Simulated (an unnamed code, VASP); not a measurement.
# Cross-check of Cu9Sb (Cu(110)-(2x1)-Sb surface alloy) between VASP and the unnamed code, part 2 of 3

One calculation is typed for both programs; each brings its own data sets. How far apart do they land? Of the first pair: The structure shown is the start of the unnamed-code relaxation below; VASP solves that cell, so the two are compared at the walk's first step.

VASP 6.6.1 and the unnamed code.

So far: The starting structure; the unnamed code: relaxation, PBEsol.

**3. VASP: single point, PBEsol, start cell, pair 1**

Level of this step: PBEsol; plane waves and PAW (Cu, Sb) (VASP).

The same cell, functional, mesh and smearing now go to VASP, with its own data sets.

Lines of VASP's logs that name or quote its potential files are left out.

The input, INCAR:

```
SYSTEM = Cu9Sb
PREC = Accurate
ENCUT = 520
EDIFF = 1E-06
NELM = 120
ISMEAR = -1
SIGMA = 0.1
LREAL = .FALSE.
ALGO = Normal
GGA = PS
NBANDS = 64
LASPH = .TRUE.
LORBIT = 11
LWAVE = .FALSE.
LCHARG = .FALSE.
ISIF = 2
LDIPOL = .TRUE.
IDIPOL = 3
DIPOL = 0.5 0.5 0.492
LVHAR = .TRUE.
GGA_COMPAT = .FALSE.
NELMDL = -8
KPAR = 2
```

The input, POSCAR:

```
Cu9Sb
1.0
    3.6100000000      0.0000000000      0.0000000000
    0.0000000000      5.1053109602      0.0000000000
    0.0000000000      0.0000000000     22.5173109602
Cu Sb
9 1
Direct
    0.0000000000      0.9999999060      0.3774873481
    0.0000000000      0.4999999060      0.3774873481
    0.5000000000      0.2499999530      0.4341694271
    0.5000000000      0.7499998590      0.4341694271
    0.0000000000      0.9999999060      0.4908514618
    0.0000000000      0.4999999060      0.4908514618
    0.5000000000      0.2499999530      0.5475335408
    0.5000000000      0.7499998590      0.5475335408
    0.0000000000      0.9999999060      0.6042156199
    0.0000000000      0.4999999060      0.6225126537
```

The input, KPOINTS:

```
Automatic mesh
0
Gamma
8 6 1
0 0 0
```

Potentials, in the order of the species: Cu and Sb (PBE family, release 64).

Command:

```bash
mpirun -np 2 vasp_std
```

Numbers of over 12 decimals in the logs are rounded to 6 here.

Output:

```text
[banner, memory and clock lines left out]
running    2 mpi-ranks, on    1 nodes
 distrk:  each k-point on    1 cores,    2 groups
 distr:  one band on    1 cores,    1 groups

 POSCAR found type information on POSCAR CuSb
 POSCAR found :  2 types and      10 ions
|                                                                             |
|               ----> ADVICE to this user running VASP <----                  |
|                                                                             |
|     You enforced a specific xc type in the INCAR file but a different       |
|     [... a line on the potential file left out ...]
|     I HOPE YOU KNOW WHAT YOU ARE DOING!                                     |
|                                                                             |

 LDA part: xc-table for (Slater+PW92), standard interpolation
 POSCAR, INCAR and KPOINTS ok, starting setup
 FFT: planning ... GRIDC
 FFT: planning ... GRID_SOFT
 FFT: planning ... GRID
 WAVECAR not read
 entering main loop
       N       E                     dE             d eps       ncg     rms          rms(c)
DAV:   1     0.906233452267E+03    0.90623E+03   -0.42770E+04  2560   0.179E+03
DAV:   2     0.451093243211E+02   -0.86112E+03   -0.83274E+03  2560   0.398E+02
DAV:   3    -0.445726014751E+02   -0.89682E+02   -0.85459E+02  2872   0.184E+02
DAV:   4    -0.488794034028E+02   -0.43068E+01   -0.42432E+01  3168   0.481E+01
DAV:   5    -0.490253460671E+02   -0.14594E+00   -0.14581E+00  3624   0.680E+00
DAV:   6    -0.490302987318E+02   -0.49527E-02   -0.49521E-02  3936   0.111E+00
DAV:   7    -0.490303512785E+02   -0.52547E-04   -0.52545E-04  3824   0.138E-01
DAV:   8    -0.490303529016E+02   -0.16231E-05   -0.16233E-05  3232   0.217E-02    0.244E+01
DAV:   9    -0.457376112123E+02    0.32927E+01   -0.11457E+02  2992   0.151E+02    0.147E+01
DAV:  10    -0.402679257367E+02    0.54697E+01   -0.32313E+01  3072   0.955E+01    0.460E+00
DAV:  11    -0.402346099569E+02    0.33316E-01   -0.76926E+00  3456   0.594E+01    0.239E+00
DAV:  12    -0.402598291303E+02   -0.25219E-01   -0.18206E+00  3160   0.334E+01    0.191E+00
DAV:  13    -0.402465478745E+02    0.13281E-01   -0.63596E-01  3480   0.204E+01    0.138E+00
DAV:  14    -0.402160777985E+02    0.30470E-01   -0.25374E-01  3784   0.120E+01    0.689E-01
[...]
DAV:  27    -0.402118693105E+02   -0.13116E-04   -0.19159E-06  1816   0.278E-02    0.186E-03
DAV:  28    -0.402118732554E+02   -0.39449E-05   -0.87872E-07  1832   0.121E-02    0.939E-04
DAV:  29    -0.402118755537E+02   -0.22983E-05   -0.35382E-07  1848   0.676E-03    0.752E-04
DAV:  30    -0.402118786624E+02   -0.31086E-05   -0.20087E-07  1784   0.781E-03    0.778E-04
DAV:  31    -0.402118805903E+02   -0.19279E-05   -0.14135E-07  1816   0.432E-03    0.283E-04
DAV:  32    -0.402118825160E+02   -0.19257E-05   -0.48671E-08  1712   0.190E-03    0.234E-04
DAV:  33    -0.402118835740E+02   -0.10580E-05   -0.41794E-08  1720   0.177E-03    0.183E-04
DAV:  34    -0.402118836987E+02   -0.12475E-06   -0.97251E-09  1720   0.155E-03
   1 F= -.40211884E+02 E0= -.40153986E+02  d E =-.115795E+00
```

Parts of OUTCAR (step 3):

```text
ion  position               nearest neighbor table
   1  0.000  1.000  0.377-   5 2.55   2 2.55   2 2.55   3 2.55   4 2.55   3 2.55   4 2.55
   2  0.000  0.500  0.377-   6 2.55   1 2.55   1 2.55   3 2.55   4 2.55   3 2.55   4 2.55
   3  0.500  0.250  0.434-   6 2.55   6 2.55   7 2.55   4 2.55   5 2.55   5 2.55   2 2.55   2 2.55
                             1 2.55   1 2.55   4 2.55
   4  0.500  0.750  0.434-   6 2.55   6 2.55   8 2.55   3 2.55   5 2.55   5 2.55   2 2.55   2 2.55
                             1 2.55   1 2.55   3 2.55
   5  0.000  1.000  0.491-   1 2.55   3 2.55   4 2.55   3 2.55   4 2.55   6 2.55   6 2.55   8 2.55
                             7 2.55   7 2.55   8 2.55   9 2.55
   6  0.000  0.500  0.491-   3 2.55   4 2.55   3 2.55   4 2.55   2 2.55   5 2.55   5 2.55   8 2.55
                             7 2.55   7 2.55   8 2.55  10 2.96
   7  0.500  0.250  0.548-   3 2.55   8 2.55   6 2.55   6 2.55   5 2.55   5 2.55   9 2.55   9 2.55
                             8 2.55  10 2.78  10 2.78
   8  0.500  0.750  0.548-   4 2.55   7 2.55   6 2.55   6 2.55   5 2.55   5 2.55   9 2.55   9 2.55
                             7 2.55  10 2.78  10 2.78
   9  0.000  1.000  0.604-   7 2.55   8 2.55   7 2.55   8 2.55   5 2.55  10 2.59  10 2.59
  10  0.000  0.500  0.623-   9 2.59   9 2.59   7 2.78   8 2.78   7 2.78   8 2.78   6 2.96

  LATTYP: Found a simple orthorhombic cell.
 ALAT       =     3.6100000000
 B/A-ratio  =     1.4142135624
 C/A-ratio  =     6.2374822604

 Subroutine GETGRP returns: Found  4 space group operations
 (whereof  4 operations were pure point group operations)

The static configuration has the point symmetry C_2v.

 Found     20 irreducible k-points:

   k-points           NKPTS =     20   k-points in BZ     NKDIM =     20   number of bands    NBANDS=     64

   dimension x,y,z NGX =    28 NGY =   40 NGZ =  168
   dimension x,y,z NGXF=    56 NGYF=   80 NGZF=  336

   ENCUT  =  520.0 eV  38.22 Ry    6.18 a.u.   6.71  9.49 41.87*2*pi/ulx,y,z

   NELECT =     104.0000    total number of electrons

 k-points in reciprocal lattice and weights: Automatic mesh
   0.00000000  0.00000000  0.00000000       0.021
   0.12500000  0.00000000  0.00000000       0.042
   0.25000000  0.00000000  0.00000000       0.042
   0.37500000  0.00000000  0.00000000       0.042
   0.50000000  0.00000000  0.00000000       0.021
   0.00000000  0.16666667  0.00000000       0.042
   0.12500000  0.16666667  0.00000000       0.083
   0.25000000  0.16666667  0.00000000       0.083
   0.37500000  0.16666667  0.00000000       0.083
[...]
0.37500000  0.50000000  0.00000000       0.042
   0.50000000  0.50000000  0.00000000       0.021

 dipolmoment           0.000000      0.000000     -0.007042 electrons x Angstroem

 average (electrostatic) potential at core
       1 -71.0705       2 -71.1057       3 -71.5493       4 -71.5493       5 -71.6138
       6 -71.5830       7 -71.7577       8 -71.7577       9 -71.5362      10 -93.0829

 E-fermi :  -0.6484

 k-point     1 :       0.0000    0.0000    0.0000
  band No.  band energies     occupation
    ...
     48      -2.0402      2.00000
     49      -1.9396      2.00000
     50      -1.5690      1.99980
     51      -1.4329      1.99922
     52      -0.6090      0.80552
     53      -0.2899      0.05402
     54       0.5600      0.00001
     55       0.7614      0.00000
     56       0.9626      0.00000
     57       2.0800      0.00000
    ...

 k-point     2 :       0.1250    0.0000    0.0000
  band No.  band energies     occupation
    ...
     47      -2.0873      2.00000
     48      -2.0567      2.00000
     49      -1.8370      1.99999
     50      -1.4400      1.99927
     51      -1.4020      1.99893
     52      -0.4955      0.35647
     53      -0.4929      0.34894
     54      -0.1134      0.00946
     55       1.0474      0.00000
     56       1.0758      0.00000
    ...

 k-point     3 :       0.2500    0.0000    0.0000
  band No.  band energies     occupation
    ...
     48      -2.0512      2.00000
     49      -1.8629      1.99999
     50      -1.7370      1.99996
     51      -1.2706      1.99604
     52      -1.1592      1.98799
     53      -0.1703      0.01664
     54      -0.0737      0.00636
     55       0.3283      0.00011
     56       1.4749      0.00000
     57       1.8548      0.00000
    ...

  Total       -7.6607450     -6.5722401     -3.7726436      0.0000000      0.0000000      0.0000000
  in kB      -29.5757429    -25.3733655    -14.5649981      0.0000000      0.0000000      0.0000000
  external PRESSURE =     -23.1713688 kB  Pullay stress =       0.0000000 kB

  energy-cutoff  :      520.00
  volume of cell :      415.00
      direct lattice vectors                 reciprocal lattice vectors
     3.610000000  0.000000000  0.000000000     0.277008310  0.000000000  0.000000000
     0.000000000  5.105310960  0.000000000     0.000000000  0.195874455  0.000000000
     0.000000000  0.000000000 22.517310960     0.000000000  0.000000000  0.044410276

 POSITION                                       TOTAL-FORCE (eV/Angst)
 -----------------------------------------------------------------------------------
      0.00000      5.10531      8.50000         0.000000      0.000000      0.561993
      0.00000      2.55266      8.50000         0.000000      0.000000      0.642164
      1.80500      1.27633      9.77633         0.000000     -0.042823     -0.338268
      1.80500      3.82898      9.77633         0.000000      0.042823     -0.338268
      0.00000      5.10531     11.05266         0.000000      0.000000     -0.036423
      0.00000      2.55266     11.05266         0.000000      0.000000      0.009116
      1.80500      1.27633     12.32898         0.000000      0.031215      0.045083
      1.80500      3.82898     12.32898         0.000000     -0.031215      0.045083
      0.00000      5.10531     13.60531         0.000000      0.000000     -0.359610
      0.00000      2.55266     14.01731         0.000000      0.000000     -0.230870
 -----------------------------------------------------------------------------------
    total drift:                                0.000000      0.000557      0.005775

  FREE ENERGIE OF THE ION-ELECTRON SYSTEM (eV)
  ---------------------------------------------------
  free  energy   TOTEN  =       -40.2118836987 eV

  energy  without entropy=      -40.0960885667  energy(sigma->0) =      -40.15398613

 vacuum level on the upper side and lower side of the slab         3.879         3.948

 total charge
# of ion       s       p       d       tot
------------------------------------------
    1        0.445   0.224   9.215   9.883
    2        0.437   0.228   9.213   9.878
    3        0.446   0.365   9.163   9.974
    4        0.446   0.365   9.163   9.974
    5        0.449   0.382   9.175  10.005
    6        0.440   0.376   9.183  10.000
    7        0.439   0.388   9.170   9.997
    8        0.439   0.388   9.170   9.997
    9        0.434   0.304   9.218   9.955
   10        1.176   1.177   0.042   2.395
--------------------------------------------------
tot          5.151   4.197  82.710  92.058

[... 3 further parts left out ...]
```

The PAW data sets were made with PBE, which is usual practice but a small mismatch for other functionals.

**4. Differences**

Known differences besides the potentials themselves: the data sets hold 186 valence electrons in the unnamed code (on its default PAW (the set named soft_2) files) and 104 in VASP; the cutoff is 420 eV in the unnamed code and 520 eV in VASP; the unnamed code makes its cores anew for this functional, VASP keeps those of its PBE data sets. Total energies have different zeros and are not compared.

Forces (eV/Å; atoms numbered as in POSCAR):

| atom | unnamed code x, y, z | VASP x, y, z |
| --- | --- | --- |
| Cu1 | 0.000, 0.000, 0.600 | 0.000, 0.000, 0.562 |
| Cu2 | 0.000, 0.000, 0.677 | 0.000, 0.000, 0.642 |
| Cu3 | 0.000, -0.043, -0.337 | 0.000, -0.043, -0.338 |
| Cu4 | 0.000, 0.043, -0.337 | 0.000, 0.043, -0.338 |
| Cu5 | 0.000, 0.000, -0.036 | 0.000, 0.000, -0.036 |
| Cu6 | 0.000, 0.000, 0.010 | 0.000, 0.000, 0.009 |
| Cu7 | 0.000, 0.034, 0.043 | 0.000, 0.031, 0.045 |
| Cu8 | 0.000, -0.034, 0.043 | 0.000, -0.031, 0.045 |
| Cu9 | 0.000, 0.000, -0.396 | 0.000, 0.000, -0.360 |
| Sb10 | 0.000, 0.000, -0.267 | 0.000, 0.000, -0.231 |

The forces differ by 13 meV/Å r.m.s., which is 6.8 % of the r.m.s. force of 0.196 eV/Å (both taken over all components). Where the cell holds vacuum, a pressure given here is an average over it and none of the material.

**5. Further runs**

Further runs change the set-up of one program: the unnamed code's method, potentials or start, or VASP's data sets, cutoff or form of LDA. The table gives that difference for each run.

| run | r.m.s. force difference (meV/Å) |
| --- | --- |
| as above | 13 |
| VASP with the data sets Cu_sv_GW and Sb_d_GW and a cutoff of 610 eV | 1.8 |

**6. The unnamed code: relaxation, PBEsol**

This run makes the geometry at which the two programs are then compared.

The structure compared here is the end of the unnamed-code relaxation.

This is the run of step 2 again, met here at its other cell.

**7. VASP: single point, PBEsol, relaxed atoms in a fixed cell, pair 2**

The same cell, functional, mesh and smearing now go to VASP, with its own data sets.

INCAR: that of step 3 with these lines changed.

```diff
@@ -18,3 +18,3 @@
 IDIPOL = 3
-DIPOL = 0.5 0.5 0.492
+DIPOL = 0.5 0.5 0.49
 LVHAR = .TRUE.
```

The input, POSCAR:

```
Cu9Sb
1.0
    3.6100000000      0.0000000000      0.0000000000
    0.0000000000      5.1053109602      0.0000000000
    0.0000000000      0.0000000000     22.5173109602
Cu Sb
9 1
Direct
    0.0000000000      0.0000000000      0.3774873481
    0.0000000000      0.5000000000      0.3774873481
    0.5000000000      0.2500000000      0.4341694156
    0.5000000000      0.7500000000      0.4341694156
    0.0000000000      0.0000000000      0.4879232590
    0.0000000000      0.5000000000      0.4895008556
    0.5000000000      0.2504913216      0.5453479311
    0.5000000000      0.7495086784      0.5453479311
    0.0000000000      0.0000000000      0.5971836042
    0.0000000000      0.5000000000      0.6172063726
```

KPOINTS is that of step 3.

Command:

```bash
mpirun -np 2 vasp_std
```

Output:

```text
[banner, memory and clock lines left out]
running    2 mpi-ranks, on    1 nodes
[...]
[... a notice as in an earlier step ...]

 LDA part: xc-table for (Slater+PW92), standard interpolation
 POSCAR, INCAR and KPOINTS ok, starting setup
[...]
entering main loop
       N       E                     dE             d eps       ncg     rms          rms(c)
DAV:   1     0.909575436248E+03    0.90958E+03   -0.42856E+04  2560   0.179E+03
DAV:   2     0.455346870897E+02   -0.86404E+03   -0.83559E+03  2560   0.398E+02
DAV:   3    -0.446693708771E+02   -0.90204E+02   -0.86116E+02  2864   0.185E+02
DAV:   4    -0.490131234144E+02   -0.43438E+01   -0.42801E+01  3136   0.485E+01
[...]
DAV:  31    -0.402494124255E+02   -0.14172E-05   -0.10728E-07  1808   0.423E-03    0.355E-04
DAV:  32    -0.402494145817E+02   -0.21562E-05   -0.64461E-08  1704   0.380E-03    0.236E-04
DAV:  33    -0.402494150733E+02   -0.49162E-06   -0.23856E-08  1736   0.207E-03
   1 F= -.40249415E+02 E0= -.40188065E+02  d E =-.122699E+00
```

From OUTCAR (step 7):

```text
  Total       -5.4975794     -5.2538178     -1.0545745      0.0000000      0.0000000      0.0000000
  in kB      -21.2244365    -20.2833489     -4.0713828      0.0000000      0.0000000      0.0000000
  external PRESSURE =     -15.1930561 kB  Pullay stress =       0.0000000 kB

 POSITION                                       TOTAL-FORCE (eV/Angst)
 -----------------------------------------------------------------------------------
      0.00000      0.00000      8.50000         0.000000      0.000000      0.421100
      0.00000      2.55266      8.50000         0.000000      0.000000      0.588269
      1.80500      1.27633      9.77633         0.000000     -0.019670     -0.540810
      1.80500      3.82898      9.77633         0.000000      0.019670     -0.540810
      0.00000      0.00000     10.98672         0.000000      0.000000     -0.001290
      0.00000      2.55266     11.02224         0.000000      0.000000     -0.005122
      1.80500      1.27884     12.27977         0.000000     -0.001396     -0.000292
      1.80500      3.82647     12.27977         0.000000      0.001396     -0.000292
      0.00000      0.00000     13.44697         0.000000      0.000000      0.038408
      0.00000      2.55266     13.89783         0.000000      0.000000      0.040838
 -----------------------------------------------------------------------------------
    total drift:                                0.000000     -0.000000      0.002851

  FREE ENERGIE OF THE ION-ELECTRON SYSTEM (eV)
  ---------------------------------------------------
  free  energy   TOTEN  =       -40.2494150733 eV

  energy  without entropy=      -40.1267158427  energy(sigma->0) =      -40.18806546

[... 2 parts as in an earlier step ...]

[... 1 further part left out ...]
[key lines of the parts left out:]
E-fermi :  -0.6390
```

**8. Differences**

What differs besides the data sets and the points named for the pairs above, as far as they apply: the data sets hold 186 valence electrons in the unnamed code (on its default PAW (the set named soft_2) files) and 104 in VASP. Total energies have different zeros and are not compared.

Both answers:

| quantity | unnamed code | VASP | difference |
| --- | --- | --- | --- |
| work function, lower of the two faces (eV) | 4.52 | 4.52 | 0.00 |
| work function, higher of the two faces (eV) | 4.60 | 4.58 | +0.02 |

Forces (eV/Å; atoms numbered as in POSCAR):

| atom | unnamed code x, y, z | VASP x, y, z |
| --- | --- | --- |
| Cu1 | 0.000, 0.000, 0.460 | 0.000, 0.000, 0.421 |
| Cu2 | 0.000, 0.000, 0.623 | 0.000, 0.000, 0.588 |
| Cu3 | 0.000, -0.020, -0.539 | 0.000, -0.020, -0.541 |
| Cu4 | 0.000, 0.020, -0.539 | 0.000, 0.020, -0.541 |
| Cu5 | 0.000, 0.000, 0.000 | 0.000, 0.000, -0.001 |
| Cu6 | 0.000, 0.000, -0.002 | 0.000, 0.000, -0.005 |
| Cu7 | 0.000, 0.001, 0.000 | 0.000, -0.001, 0.000 |
| Cu8 | 0.000, -0.001, 0.000 | 0.000, 0.001, 0.000 |
| Cu9 | 0.000, 0.000, -0.002 | 0.000, 0.000, 0.038 |
| Sb10 | 0.000, 0.000, 0.001 | 0.000, 0.000, 0.041 |

The forces differ by 14 meV/Å r.m.s., which is 7.3 % of the r.m.s. force of 0.193 eV/Å (both taken over all components). Where the cell holds vacuum, a pressure given here is an average over it and none of the material.

(Continued in part 3 of 3.)

[Lines on the potential files, build, host, timing and source positions are cut from VASP's logs without a mark.]

[Logs are printed without paths, hosts, clocks, repeated set-up lines and the standing remarks that a program may print on its own settings, such as how far it seeks lower states.]

[Hosts, paths, dates, database ids (printed as entryN), source tags and the programs' standing remarks are cut or masked in the printed files.]

[VASP runs that did not converge can be left out without a line of their own.]
